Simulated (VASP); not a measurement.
# Zr3TiO8 (Cmmm) in VASP: single point with PBE

Aim: the single point of Zr3TiO8 with PBE.

Everything below comes from runs of VASP 6.6.1. Logs are shortened: lines on timing, memory, paths and dates and some standing lists are left out, and cuts for length are marked.

### Step 1. The cell of the first run

The structure is orthorhombic, space group Cmmm (No. 65). The conventional cell has a = 6.828 Å, b = 6.845 Å, c = 6.391 Å, α = 90.00°, β = 90.00°, γ = 90.00°. Zr (site symmetry mmm) has 6 O at 2.09 to 2.13 Å within 2.8 Å. Within 2.8 Å of Zr (site symmetry mm2) lie 6 O at 2.10 to 2.13 Å. Ti (site symmetry mmm) has 6 O at 1.99 to 2.02 Å within 2.6 Å. O (site symmetry 2mm) has 3 Zr at 2.09 to 2.10 Å and 1 O at 2.65 Å within 2.8 Å. O (site symmetry 2mm) has 1 Ti at 2.02 Å and 2 Zr at 2.10 Å within 2.7 Å. O (site symmetry m) has 1 Ti at 1.99 Å and 2 Zr at 2.13 Å and 1 O at 2.60 Å within 2.6 Å.

### Step 2. Single point, PBE

Input file INCAR:

```
SYSTEM = Zr3TiO8
ALGO = Normal
EDIFF = 1E-6
ENCUT = 600
GGA = PE
GGA_COMPAT = .False.
ISIF = 2
ISMEAR = 0
LASPH = .True.
LCHARG = .True.
LELF = .True.
LREAL = .False.
LVHAR = .True.
LWAVE = .False.
NBANDS = 60
NELM = 120
PREC = Accurate
SIGMA = 0.02
```

Input file KPOINTS:

```
k-points
0
Gamma
  6 6 4
  0 0 0
```

Input file POSCAR:

```
Zr3TiO8
1.0
    3.4140425650     -3.4226643348      0.0000000000
    3.4140425650      3.4226643348      0.0000000000
    0.0000000000      0.0000000000      6.3909561362
Zr Ti O
3 1 8
Direct
    0.0000000000      0.0000000000      0.0000000000
    0.5000000000      0.5000000000      0.2548894382
    0.5000000000      0.5000000000      0.7451105618
    0.0000000000      0.0000000000      0.5000000000
    0.6940446658      0.6940446658      0.0000000000
    0.7044808286      0.7044808286      0.5000000000
    0.8103979850      0.1896020150      0.2633861012
    0.8103979850      0.1896020150      0.7366138988
    0.3059553342      0.3059553342      0.0000000000
    0.2955191714      0.2955191714      0.5000000000
    0.1896020150      0.8103979850      0.2633861012
    0.1896020150      0.8103979850      0.7366138988
```

Potentials or basis: VASP PAW PBE potentials, release 64 (Zr_sv, Ti_sv, O).

Command:

```
$ cat potpaw_PBE.64/Zr_sv/POTCAR potpaw_PBE.64/Ti_sv/POTCAR potpaw_PBE.64/O/POTCAR > POTCAR
$ mpirun -np 1 vasp_std > vasp.out
```

OUTCAR:

```text
SYSTEM = Zr3TiO8
   EDIFF = 1E-6
   ENCUT = 600
   GGA = PE
   ISIF = 2
   ISMEAR = 0
   LASPH = .True.
   LREAL = .False.
   NELM = 120
   PREC = Accurate

 ion  position               nearest neighbor table
   1  0.000  0.000  0.000-   5 2.09   9 2.09   8 2.13   7 2.13  11 2.13  12 2.13   4 3.20   4 3.20
                             2 3.78   3 3.78   2 3.78   3 3.78   2 3.79   3 3.79   2 3.79   3 3.79
   2  0.500  0.500  0.255-   6 2.10  10 2.10   9 2.10   5 2.10   7 2.13  11 2.13   3 3.13   3 3.26
                             1 3.78   1 3.78   1 3.79   1 3.79
   3  0.500  0.500  0.745-   6 2.10  10 2.10   9 2.10   5 2.10   8 2.13  12 2.13   2 3.13   2 3.26
                             1 3.78   1 3.78   1 3.79   1 3.79
   4  0.000  0.000  0.500-   7 1.99   8 1.99  11 1.99  12 1.99   6 2.02  10 2.02   1 3.20   1 3.20

   5  0.694  0.694  0.000-   1 2.09   2 2.10   3 2.10
   6  0.704  0.704  0.500-   4 2.02   3 2.10   2 2.10
   7  0.810  0.190  0.263-   4 1.99   2 2.13   1 2.13
   8  0.810  0.190  0.737-   4 1.99   3 2.13   1 2.13
   9  0.306  0.306  0.000-   1 2.09   2 2.10   3 2.10
  10  0.296  0.296  0.500-   4 2.02   3 2.10   2 2.10
  11  0.190  0.810  0.263-   4 1.99   2 2.13   1 2.13
  12  0.190  0.810  0.737-   4 1.99   3 2.13   1 2.13

  LATTYP: Found a base centered orthorhombic cell.
 ALAT       =     6.8280851300
 B/A-ratio  =     1.0025253844
 C/A-ratio  =     0.9359807346

  Lattice vectors:

 A1 = (   3.4140425650,  -3.4226643348,   0.0000000000)
 A2 = (   3.4140425650,   3.4226643348,   0.0000000000)
 A3 = (   0.0000000000,   0.0000000000,   6.3909561362)

Analysis of symmetry for initial positions (statically):
=====================================================================
 Subroutine PRICEL returns:
 Original cell was already a primitive cell.

 Routine SETGRP: Setting up the symmetry group for a
 base centered orthorhombic supercell.

 Subroutine GETGRP returns: Found  8 space group operations
 (whereof  8 operations were pure point group operations)
 out of a pool of  8 trial point group operations.

The static configuration has the point symmetry D_2h.

Analysis of symmetry for dynamics (positions and initial velocities):
=====================================================================
 Subroutine PRICEL returns:
 Original cell was already a primitive cell.

 Routine SETGRP: Setting up the symmetry group for a
 base centered orthorhombic supercell.

 Subroutine GETGRP returns: Found  8 space group operations
 (whereof  8 operations were pure point group operations)
 out of a pool of  8 trial point group operations.

The dynamic configuration has the point symmetry D_2h.

 Subroutine INISYM returns: Found  8 space group operations
 (whereof  8 operations are pure point group operations),
 and found     1 'primitive' translations

----------------------------------------------------------------------------------------

                                     Primitive cell

  volume of cell :     149.3582

  direct lattice vectors                    reciprocal lattice vectors
     3.414042565 -3.422664335  0.000000000     0.146453944 -0.146085024  0.000000000
     3.414042565  3.422664335  0.000000000     0.146453944  0.146085024  0.000000000
     0.000000000  0.000000000  6.390956136     0.000000000  0.000000000  0.156471110

  length of vectors
     4.834285654  4.834285654  6.390956136     0.206856452  0.206856452  0.156471110

  position of ions in fractional coordinates (direct lattice)
     0.000000000  0.000000000  0.000000000
     0.500000000  0.500000000  0.254889438
     0.500000000  0.500000000  0.745110562
     0.000000000  0.000000000  0.500000000
     0.694044666  0.694044666  0.000000000
     0.704480829  0.704480829  0.500000000
     0.810397985  0.189602015  0.263386101
     0.810397985  0.189602015  0.736613899
     0.305955334  0.305955334  0.000000000
     0.295519171  0.295519171  0.500000000
     0.189602015  0.810397985  0.263386101
     0.189602015  0.810397985  0.736613899

  ion indices of the primitive-cell ions
   primitive index   ion index
                 1           1
                 2           2
                 3           3
                 4           4
                 5           5
                 6           6
                 7           7
                 8           8
                 9           9
                10          10
                11          11
                12          12

----------------------------------------------------------------------------------------

 KPOINTS: k-points

Automatic generation of k-mesh.
 Grid dimensions read from file:
 generate k-points for:    6    6    4

 Generating k-lattice:

  Cartesian coordinates                     Fractional coordinates (reciprocal lattice)
     0.024408991 -0.024347504  0.000000000     0.166666667  0.000000000  0.000000000
     0.024408991  0.024347504  0.000000000     0.000000000  0.166666667  0.000000000
     0.000000000  0.000000000  0.039117777     0.000000000  0.000000000  0.250000000

  Length of vectors
     0.034476075  0.034476075  0.039117777

  Shift w.r.t. Gamma in fractional coordinates (k-lattice)
     0.000000000  0.000000000  0.000000000

 Subroutine IBZKPT returns following result:
 ===========================================

 Found     39 irreducible k-points:

 Following reciprocal coordinates:
            Coordinates               Weight
  0.000000  0.000000  0.000000      1.000000
  0.166667  0.000000  0.000000      4.000000
  0.333333  0.000000  0.000000      4.000000
  0.500000  0.000000  0.000000      2.000000
  0.166667  0.166667  0.000000      2.000000
  0.333333  0.166667  0.000000      4.000000
[... 16 lines left out ...]
  0.333333  0.333333  0.250000      4.000000
  0.500000  0.333333  0.250000      8.000000
 [... further k-points ...]
   k-points           NKPTS =     39   k-points in BZ     NKDIM =     39   number of bands    NBANDS=     60
   number of dos      NEDOS =    301   number of ions     NIONS =     12
   total plane-waves  NPLWV =  86400
   dimension x,y,z NGX =    40 NGY =   40 NGZ =   54
   dimension x,y,z NGXF=    80 NGYF=   80 NGZF=  108
   ions per type =               3   1   8
   NGX,Y,Z   is equivalent  to a cutoff of  13.76, 13.76, 14.05 a.u.
   NGXF,Y,Z  is equivalent  to a cutoff of  27.51, 27.51, 28.09 a.u.
 SYSTEM =  Zr3TiO8
   PREC   = accura    normal or accurate (medium, high low for compatibility)
   ISTART =      0    job   : 0-new  1-cont  2-samecut
   ICHARG =      2    charge: 1-file 2-atom 10-const
   ISPIN  =      1    spin polarized calculation?
   LNONCOLLINEAR =      F non collinear calculations
   LSORBIT =      F    spin-orbit coupling
   LASPH  =      T    aspherical Exc in radial PAW
   ENCUT  =  600.0 eV  44.10 Ry    6.64 a.u.   9.66  9.66 12.76*2*pi/ulx,y,z
   NELM   =    120;   NELMIN=  2; NELMDL= -5     # of ELM steps
   EDIFF  = 0.1E-05   stopping-criterion for ELM
   LREAL  =      F    real-space projection
   EDIFFG = 0.1E-04   stopping-criterion for IOM
   NSW    =      0    number of steps for IOM
   IBRION =     -1    ionic relax: 0-MD 1-quasi-New 2-CG
   NFREE  =      0    steps in history (QN), initial steepest desc. (CG)
   ISIF   =      2    stress and relaxation
   ISYM   =      2    0-nonsym 1-usesym 2-fastsym
   POTIM  = 0.5000    time-step for ionic-motion
   TEBEG  =    0.0;   TEEND  =   0.0 temperature during run
   PSTRESS=    0.0 pullay stress
   NELECT =      96.0000    total number of electrons
   NUPDOWN=      -1.0000    fix difference up-down
   EMIN   =  10.00;   EMAX   =-10.00  energy-range for DOS
   EFERMI =   0.00;   METHOD = LEGACY
   ISMEAR =     0;   SIGMA  =   0.02  broadening in eV -4-tet -1-fermi 0-gaus
   EFERMI_NEDOS =   21; number of points for ismear=-14 and -15
   IALGO  =     38    algorithm
   IMIX   =      4    mixing-type and parameters
     AMIX     =   0.40;   BMIX     =  1.00
     AMIX_MAG =   1.60;   BMIX_MAG =  1.00
  volume/ion in A,a.u.               =      12.45        83.99
  Fermi-wavevector in a.u.,A,eV,Ry     =   1.412827  2.669855 27.158306  1.996079
  Thomas-Fermi vector in A             =   2.534535
   LORBIT       =      0    0 simple, 1 ext, 2 COOP (PROOUT), +10 PAW based schemes
   GGA     = PE    functional components
   LHFCALC =     F    Hartree Fock is set to
   AEXX    =    0.0000 exact exchange contribution
   IVDW    =     0    specifies the selected vdW correction
   LEPSILON=     F    determine dielectric tensor
   LRPA    =     F    only Hartree local field effects (RPA)
 non-spin polarized calculation
 Gauss-broadening in eV      SIGMA  =   0.02
  energy-cutoff  :      600.00
  volume of cell :      149.36
 maximum number of plane-waves:      5034
 NGX is ok and might be reduce to    40
   NGX = 19   NGY = 19   NGZ = 25

 number of electron      96.0000000 magnetization

 Free energy of the ion-electron system (eV)
  ---------------------------------------------------
  ext. energy  EPLUGINS =         0.00000000
  ---------------------------------------------------
  free energy    TOTEN  =      -112.55427727 eV

  energy without entropy =     -112.55427727  energy(sigma->0) =     -112.55427727

 E-fermi :   4.8660     XC(G=0): -10.8438

 val. band max:        4.7141548173   @ k =   0.0000   0.0000   0.0000
 cond. band min:       7.2467517222   @ k =   0.5000   0.5000   0.0000
 fundamental gap:      2.5325969049
 Fermi energy:         4.8660068787

 k-point     1 :       0.0000    0.0000    0.0000
  band No.  band energies     occupation
      1     -52.2003      2.00000
      2     -43.1472      2.00000
      3     -43.0511      2.00000
      4     -42.9897      2.00000
      5     -28.4528      2.00000
      6     -28.3953      2.00000
[... 52 lines left out ...]
     59      10.0556      0.00000
     60      10.1407      0.00000

 k-point     2 :       0.1667    0.0000    0.0000
  band No.  band energies     occupation
      1     -52.2003      2.00000
      2     -43.1467      2.00000
      3     -43.0515      2.00000
      4     -42.9896      2.00000
      5     -28.4528      2.00000
      6     -28.3953      2.00000
[... 52 lines left out ...]
     59      10.2068      0.00000
     60      10.2086      0.00000

 k-point     3 :       0.3333    0.0000    0.0000
  band No.  band energies     occupation
      1     -52.2003      2.00000
      2     -43.1459      2.00000
      3     -43.0522      2.00000
      4     -42.9896      2.00000
      5     -28.4529      2.00000
      6     -28.3954      2.00000
[... 1312 lines left out ...]
     59      10.1126      0.00000
     60      10.2951      0.00000

 k-point    24 :       0.5000    0.3333    0.2500
  band No.  band energies     occupation
      1     -52.2002      2.00000
      2     -43.1454      2.00000
      3     -43.0437      2.00000
      4     -42.9984      2.00000
      5     -28.4508      2.00000
      6     -28.3960      2.00000
[... 52 lines left out ...]
     59       9.9914      0.00000
     60      10.2206      0.00000

 [... further k-points ...]
[... 5 lines left out ...]
  --------------------------------------------------------------------------------------
  -------------------------------------------------------------------------------------
  Total        0.1287909      0.0948841      0.2554835      0.0000000      0.0000000      0.0000000
  in kB        1.3815507      1.0178296      2.7405920      0.0000000      0.0000000      0.0000000
  external PRESSURE =       1.7133241 kB  Pullay stress =       0.0000000 kB

 VOLUME and BASIS-vectors are now :
 -----------------------------------------------------------------------------
  energy-cutoff  :      600.00
  volume of cell :      149.36
      direct lattice vectors                 reciprocal lattice vectors
     3.414042565 -3.422664335  0.000000000     0.146453944 -0.146085024  0.000000000
     3.414042565  3.422664335  0.000000000     0.146453944  0.146085024  0.000000000
     0.000000000  0.000000000  6.390956136     0.000000000  0.000000000  0.156471110

 POSITION                                       TOTAL-FORCE (eV/Angst)
 -----------------------------------------------------------------------------------
      0.00000      0.00000      0.00000         0.000000     -0.000000      0.000000
      3.41404      0.00000      1.62899         0.000000     -0.000000      0.010076
      3.41404      0.00000      4.76197         0.000000     -0.000000     -0.010076
      0.00000      0.00000      3.19548         0.000000     -0.000000      0.000000
      4.73900      0.00000      0.00000         0.012595     -0.000000      0.000000
      4.81026      0.00000      3.19548        -0.005814     -0.000000      0.000000
      3.41404     -2.12478      1.68329         0.000000      0.025589     -0.011520
      3.41404     -2.12478      4.70767         0.000000      0.025589      0.011520
      2.08909      0.00000      0.00000        -0.012595     -0.000000     -0.000000
      2.01783      0.00000      3.19548         0.005814     -0.000000      0.000000
      3.41404      2.12478      1.68329         0.000000     -0.025589     -0.011520
      3.41404      2.12478      4.70767         0.000000     -0.025589      0.011520
 -----------------------------------------------------------------------------------
    total drift:                                0.000000     -0.000000     -0.000000

  FREE ENERGIE OF THE ION-ELECTRON SYSTEM (eV)
  ---------------------------------------------------
  free  energy   TOTEN  =      -112.5542772658 eV

  energy  without entropy=     -112.5542772658  energy(sigma->0) =     -112.55427727
```

Run time: 18 min. Hardware: 1 thread of AMD EPYC 7R13, shared host; peak memory 0.47 GiB.

What came out:

* Free energy: -112.5543 eV
* Pressure: 0.2 GPa
* Largest force: 0.028 eV/Å
* Band gap on the k mesh: 2.53 eV, indirect (least direct gap 2.58 eV)

Forces on the atoms (eV/Å):
```
Zr   0.000  0.000  0.000
Zr   0.000  0.000  0.010
Zr   0.000  0.000 -0.010
Ti   0.000  0.000  0.000
O    0.013  0.000  0.000
O   -0.006  0.000  0.000
O    0.000  0.026 -0.012
O    0.000  0.026  0.012
O   -0.013  0.000  0.000
O    0.006  0.000  0.000
O    0.000 -0.026 -0.012
O    0.000 -0.026  0.012
```

A k mesh can miss the band edges.
